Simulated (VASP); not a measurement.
VASP runs on Pt (space group Fm-3m) share one base input (PBE GGA, plane waves, VASP's PBE PAW potentials (set 64)) and change the settings named in each case.

INCAR:
```
SYSTEM = Pt
PREC = Accurate
ENCUT = 300
EDIFF = 1E-6
NELM = 100
ALGO = Normal
LREAL = .FALSE.
LASPH = .TRUE.
ISMEAR = -1
SIGMA = 0.05
GGA = PE
LMAXMIX = 6
LWAVE = .FALSE.
LCHARG = .FALSE.
ISIF = 2
```

**KPOINTS**
```
Automatic mesh
0
Gamma
19 19 19
0 0 0
```

POSCAR:
```
Pt
1
    0.0000000000     2.0031200000     2.0031200000
    2.0031200000     0.0000000000     2.0031200000
    2.0031200000     2.0031200000     0.0000000000
Pt
1
Direct
  0.0000000000   0.0000000000   0.0000000000
```

POTCAR, in this order: Pt (PBE.64 set). Program: vasp_std.

```csv
change,E(σ→0) (eV/atom),pressure (GPa),−TS (eV)
base run,-6.0926,-7.33,-0.0179
"GGA removed, POTCAR Pt (LDA.64 set)",-7.4235,(withheld),(withheld)
"GGA_COMPAT = .FALSE., LNONCOLLINEAR = .TRUE., LSORBIT = .TRUE., MAGMOM = 0.0 0.0 0.0, program vasp_ncl",-6.4866,-6.40,-0.0171
KPOINTS 3×3×3 Γ-centred mesh,-5.4936,0.02,-0.0436
```

Some entries are withheld; supply them.

- GGA removed, POTCAR Pt (LDA.64 set), pressure (GPa): -20.95
- GGA removed, POTCAR Pt (LDA.64 set), −TS (eV): -0.0180

Energies of different potentials or functionals have different zeros.  Unless said otherwise, spin-orbit coupling is left out, though it shifts the bands of the heavy elements here. At 300 eV the pressure can carry a Pulay error.

Left out are runs that ran out of time, are held back, or changed the cell or the kind of run, fixed moments of cells without a moment, rows past the twelfth, gaps on odd meshes, pressures of charged cells and columns that move by less than the noise.

The structure comes from a computed database's Pt entry; how it stands against other phases isn't given here. The cell was not relaxed at this level, its lattice was scaled by up to 2.5 %.
